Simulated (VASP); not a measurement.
# LuSe (I4/mmm) in VASP: a series of runs

Runs on LuSe. Level: PBEsol. Tasks: single point.

Everything below comes from runs of VASP 6.6.1. Logs are shortened: lines on timing, memory, paths and dates and some standing lists are left out, and cuts for length are marked.

### 1 The cell of the first run

It takes space group I4/mmm (No. 139, tetragonal). Conventional cell: a = 3.925 Å, b = 3.925 Å, c = 5.701 Å, α = 90.00°, β = 90.00°, γ = 90.00°. Within 3.7 Å of Lu (site symmetry 4/mmm) lie 6 Se at 2.78 to 2.85 Å. Within 3.7 Å of Se (site symmetry 4/mmm) lie 6 Lu at 2.78 to 2.85 Å.

### 2 Single point, PBEsol (21.96 Å³/atom)

INCAR

```
PREC = Accurate
ENCUT = 520
EDIFF = 1E-6
ISMEAR = 0
SIGMA = 0.15
LREAL = F
LASPH = T
NELM = 60
ALGO = Normal
ISIF = 2
LWAVE = F
LCHARG = T
GGA = PS
LELF = T
LVHAR = T
NBANDS = 22
```

KPOINTS

```
Automatic mesh
0
Gamma
  16 16 16
```

POSCAR

```
LuSe
1.0
    0.0000000000      2.7754070289      2.8506205594
    2.7754070289      0.0000000000      2.8506205594
    2.7754070289      2.7754070289      0.0000000000
Lu Se
1 1
Direct
    0.5000000000      0.5000000000      0.5000000000
    0.0000000000      0.0000000000      0.0000000000
```

Potentials or basis: VASP PAW PBE potentials, release 64 (Lu, Se).

Run with:

```bash
$ cat potpaw_PBE.64/Lu/POTCAR potpaw_PBE.64/Se/POTCAR > POTCAR
$ mpirun -np 1 vasp_std > vasp.out
```

OUTCAR:

```text
PREC = Accurate
   ENCUT = 520
   EDIFF = 1E-6
   ISMEAR = 0
   LREAL = F
   LASPH = T
   NELM = 60
   ISIF = 2
   GGA = PS

 ion  position               nearest neighbor table
   1  0.500  0.500  0.500-   2 2.78   2 2.78   2 2.78   2 2.78   2 2.85   2 2.85
   2  0.000  0.000  0.000-   1 2.78   1 2.78   1 2.78   1 2.78   1 2.85   1 2.85

  LATTYP: Found a body centered tetragonal cell.
 ALAT       =     3.9250182614
 C/A-ratio  =     1.4525387499

  Lattice vectors:

 A1 = (  -2.7754070289,   0.0000000000,   2.8506205594)
 A2 = (   2.7754070289,   0.0000000000,   2.8506205594)
 A3 = (   0.0000000000,   2.7754070289,  -2.8506205594)

Analysis of symmetry for initial positions (statically):
=====================================================================
 Subroutine PRICEL returns:
 Original cell was already a primitive cell.

 Routine SETGRP: Setting up the symmetry group for a
 body centered tetragonal supercell.

 Subroutine GETGRP returns: Found 16 space group operations
 (whereof 16 operations were pure point group operations)
 out of a pool of 16 trial point group operations.

The static configuration has the point symmetry D_4h.

Analysis of symmetry for dynamics (positions and initial velocities):
=====================================================================
 Subroutine PRICEL returns:
 Original cell was already a primitive cell.

 Routine SETGRP: Setting up the symmetry group for a
 body centered tetragonal supercell.

 Subroutine GETGRP returns: Found 16 space group operations
 (whereof 16 operations were pure point group operations)
 out of a pool of 16 trial point group operations.

The dynamic configuration has the point symmetry D_4h.

 Subroutine INISYM returns: Found 16 space group operations
 (whereof 16 operations are pure point group operations),
 and found     1 'primitive' translations

----------------------------------------------------------------------------------------

                                     Primitive cell

  volume of cell :      43.9160

  direct lattice vectors                    reciprocal lattice vectors
     0.000000000  2.775407029  2.850620559    -0.180153756  0.180153756  0.175400405
     2.775407029  0.000000000  2.850620559     0.180153756 -0.180153756  0.175400405
     2.775407029  2.775407029  0.000000000     0.180153756  0.180153756 -0.175400405

  length of vectors
[... 78 lines left out ...]
   LSORBIT =      F    spin-orbit coupling
   LASPH  =      T    aspherical Exc in radial PAW
   ENCUT  =  520.0 eV  38.22 Ry    6.18 a.u.   7.40  7.40  7.30*2*pi/ulx,y,z
   NELM   =     60;   NELMIN=  2; NELMDL= -5     # of ELM steps
   EDIFF  = 0.1E-05   stopping-criterion for ELM
   LREAL  =      F    real-space projection
   EDIFFG = 0.1E-04   stopping-criterion for IOM
   NSW    =      0    number of steps for IOM
   IBRION =     -1    ionic relax: 0-MD 1-quasi-New 2-CG
   NFREE  =      0    steps in history (QN), initial steepest desc. (CG)
   ISIF   =      2    stress and relaxation
   ISYM   =      2    0-nonsym 1-usesym 2-fastsym
   POTIM  = 0.5000    time-step for ionic-motion
   TEBEG  =    0.0;   TEEND  =   0.0 temperature during run
   PSTRESS=    0.0 pullay stress
   NELECT =      31.0000    total number of electrons
   NUPDOWN=      -1.0000    fix difference up-down
   EMIN   =  10.00;   EMAX   =-10.00  energy-range for DOS
   EFERMI =   0.00;   METHOD = LEGACY
   ISMEAR =     0;   SIGMA  =   0.15  broadening in eV -4-tet -1-fermi 0-gaus
   EFERMI_NEDOS =   21; number of points for ismear=-14 and -15
   IALGO  =     38    algorithm
   IMIX   =      4    mixing-type and parameters
     AMIX     =   0.40;   BMIX     =  1.00
     AMIX_MAG =   1.60;   BMIX_MAG =  1.00
  volume/ion in A,a.u.               =      21.96       148.18
  Fermi-wavevector in a.u.,A,eV,Ry     =   1.457654  2.754567 28.909052  2.124755
  Thomas-Fermi vector in A             =   2.574430
   LORBIT       =      0    0 simple, 1 ext, 2 COOP (PROOUT), +10 PAW based schemes
   GGA     = PS    functional components
   LHFCALC =     F    Hartree Fock is set to
   AEXX    =    0.0000 exact exchange contribution
   IVDW    =     0    specifies the selected vdW correction
   LEPSILON=     F    determine dielectric tensor
   LRPA    =     F    only Hartree local field effects (RPA)
 non-spin polarized calculation
 Gauss-broadening in eV      SIGMA  =   0.15
  energy-cutoff  :      520.00
  volume of cell :       43.92
 maximum number of plane-waves:      1211
 NGX is ok and might be reduce to    30
   NGX = 15   NGY = 15   NGZ = 15

 number of electron      30.9999997 magnetization

 Free energy of the ion-electron system (eV)
  ---------------------------------------------------
  ext. energy  EPLUGINS =         0.00000000
  ---------------------------------------------------
  free energy    TOTEN  =       -12.01889181 eV

  energy without entropy =      -12.00759144  energy(sigma->0) =      -12.01324162

 E-fermi :   5.6577     XC(G=0): -11.1803

 val. band max:        5.6539717221   @ k =  -0.3750   0.0000   0.3125
 cond. band min:       5.6816428841   @ k =   0.0000   0.0000   0.0000
 fundamental gap:      0.0276711620
 Fermi energy:         5.6576949795

 k-point     1 :       0.0000    0.0000    0.0000
  band No.  band energies     occupation
      1     -51.7111      2.00000
      2     -22.3796      2.00000
      3     -22.3738      2.00000
      4     -22.3737      2.00000
      5     -10.1566      2.00000
      6      -0.5870      2.00000
[... 589 lines left out ...]
     21       7.2165      0.00000
     22      12.6271      0.00000

 [... further k-points ...]

------------------------ aborting loop because EDIFF is reached ----------------------------------------

  FORCE on cell =-STRESS in cart. coord.  units (eV):
  Direction    XX          YY          ZZ          XY          YZ          ZX
  --------------------------------------------------------------------------------------
  -------------------------------------------------------------------------------------
  Total       -0.0288270     -0.0288270     -1.3821060      0.0000000     -0.0000000     -0.0000000
  in kB       -1.0516906     -1.0516906    -50.4230551      0.0000000     -0.0000000     -0.0000000
  external PRESSURE =     -17.5088121 kB  Pullay stress =       0.0000000 kB

 VOLUME and BASIS-vectors are now :
 -----------------------------------------------------------------------------
  energy-cutoff  :      520.00
  volume of cell :       43.92
      direct lattice vectors                 reciprocal lattice vectors
     0.000000000  2.775407029  2.850620559    -0.180153756  0.180153756  0.175400405
     2.775407029  0.000000000  2.850620559     0.180153756 -0.180153756  0.175400405
     2.775407029  2.775407029  0.000000000     0.180153756  0.180153756 -0.175400405

 POSITION                                       TOTAL-FORCE (eV/Angst)
 -----------------------------------------------------------------------------------
      2.77541      2.77541      2.85062        -0.000000      0.000000      0.000000
      0.00000      0.00000      0.00000         0.000000     -0.000000     -0.000000
 -----------------------------------------------------------------------------------
    total drift:                                0.000000     -0.000000      0.000000

  FREE ENERGIE OF THE ION-ELECTRON SYSTEM (eV)
  ---------------------------------------------------
  free  energy   TOTEN  =       -12.0188918054 eV

  energy  without entropy=      -12.0075914425  energy(sigma->0) =      -12.01324162
```

OSZICAR:

```text
N       E                     dE             d eps       ncg     rms          rms(c)
DAV:   1     0.142771642498E+03    0.14277E+03   -0.12480E+04 20522   0.432E+03
DAV:   2     0.205553862603E+01   -0.14072E+03   -0.13312E+03 17352   0.491E+02
DAV:   3    -0.116506568479E+02   -0.13706E+02   -0.13475E+02 22046   0.890E+01
DAV:   4    -0.121977988717E+02   -0.54714E+00   -0.54161E+00 21594   0.149E+01
DAV:   5    -0.122146046026E+02   -0.16806E-01   -0.16797E-01 20444   0.246E+00    0.634E+00
DAV:   6    -0.120490287919E+02    0.16558E+00   -0.34362E-01 25104   0.279E+01    0.351E+00
DAV:   7    -0.120220035191E+02    0.27025E-01   -0.17568E-01 24194   0.452E+00    0.873E-01
DAV:   8    -0.120188635064E+02    0.31400E-02   -0.17741E-02 24746   0.283E+00    0.126E-01
DAV:   9    -0.120188396624E+02    0.23844E-04   -0.16887E-03 24594   0.758E-01    0.746E-02
DAV:  10    -0.120188926753E+02   -0.53013E-04   -0.22561E-04 24090   0.216E-01    0.198E-02
DAV:  11    -0.120188916765E+02    0.99884E-06   -0.22050E-05 25810   0.811E-02    0.531E-03
DAV:  12    -0.120188918054E+02   -0.12889E-06   -0.29972E-06 17544   0.118E-02
   1 F= -.12018892E+02 E0= -.12013242E+02  d E =-.113004E-01
```

stdout:

```text
POSCAR found type information on POSCAR LuSe
 POSCAR found :  2 types and       2 ions
 scaLAPACK will be used
 -----------------------------------------------------------------------------
|                                                                             |
|                                                                             |
|     You enforced a specific xc type in the INCAR file but a different       |
|     I HOPE YOU KNOW WHAT YOU ARE DOING!                                     |
|                                                                             |
 -----------------------------------------------------------------------------

 LDA part: xc-table for (Slater+PW92), standard interpolation
 POSCAR, INCAR and KPOINTS ok, starting setup
 FFT: planning ... GRIDC
 FFT: planning ... GRID_SOFT
 FFT: planning ... GRID
 WAVECAR not read
 entering main loop
```

Run time: 11 min. Hardware: 1 thread of Intel Xeon 8259CL, shared host; peak memory 0.48 GiB.

Results:

| Item | Value |
| --- | --- |
| Free energy | -12.0189 eV |
| Pressure | -1.8 GPa |
| Band gap on the k mesh | zero (an odd number of electrons rules out a gap without spin polarisation) |

Stress tensor (GPa, compression positive):
```
-0.11  0.00  0.00
 0.00 -0.11  0.00
 0.00  0.00 -5.04
```

Caveat: the PAW data sets were made with another functional, which shifts forces and pressure a little; spin-orbit coupling is left out, which moves the levels of the heavy elements.

### 3 Single point, PBEsol (21.96 Å³/atom)

INCAR

```
SYSTEM = LuSe
  PREC = Accurate
  ENCUT = 520
  EDIFF = 1E-7
  ISMEAR = 0
  SIGMA = 0.15
  LREAL = .False.
  LASPH = .True.
  NELM = 100
  ALGO = Normal
  ISIF = 2
  LWAVE = .False.
  LCHARG = .False.
  GGA = PS
  NBANDS = 22
```

KPOINTS

```
regular mesh
0
Gamma
  16 16 16
  0 0 0
```

POSCAR

```
LuSe
1.0
    0.0000000000      2.8253401329      2.7507511534
    2.8253401329      0.0000000000      2.7507511534
    2.8253401329      2.8253401329      0.0000000000
Lu Se
1 1
Direct
    0.5000000000      0.5000000000      0.5000000000
    0.0000000000      0.0000000000      0.0000000000
```

Potentials or basis: VASP PAW PBE potentials, release 64 (Lu, Se).

Run with:

```bash
$ cat potpaw_PBE.64/Lu/POTCAR potpaw_PBE.64/Se/POTCAR > POTCAR
$ mpirun -np 1 vasp_std > vasp.out
```

It took 12 min on 1 thread of Intel Xeon 8259CL, shared host; peak memory 0.48 GiB.

Results (log left out):

```
Free energy            : -12.0182 eV
Pressure               : -1.7 GPa
Band gap on the k mesh : zero (an odd number of electrons rules out a gap without spin polarisation)
```

Stress tensor (GPa, compression positive):
```
-3.51  0.00  0.00
 0.00 -3.51  0.00
 0.00  0.00  1.87
```

Levels at points of the mesh, in eV from the Fermi level:
```tsv
k point	band 14	band 15	band 16	band 17	band 18	band 19
(0.00, 0.00, 0.00)	-2.97	-2.90	-0.31	-0.31	-0.06	0.04
(0.50, 0.00, 0.00)	-5.14	-5.14	1.54	2.53	2.63	2.72
(0.50, 0.50, 0.00)	-4.14	-4.14	-2.38	0.99	1.99	3.68
(0.50, 0.00, 0.50)	-4.02	-4.00	-2.37	1.04	1.92	3.62
```

Caveat: the stress differs along the axes, from -4 to 2 GPa; the PAW data sets were made with another functional, which shifts forces and pressure a little; spin-orbit coupling is left out, which moves the levels of the heavy elements.

[end of part 1 of 2]

The gap in the log of VASP goes by the Fermi energy; the results here count the filled bands.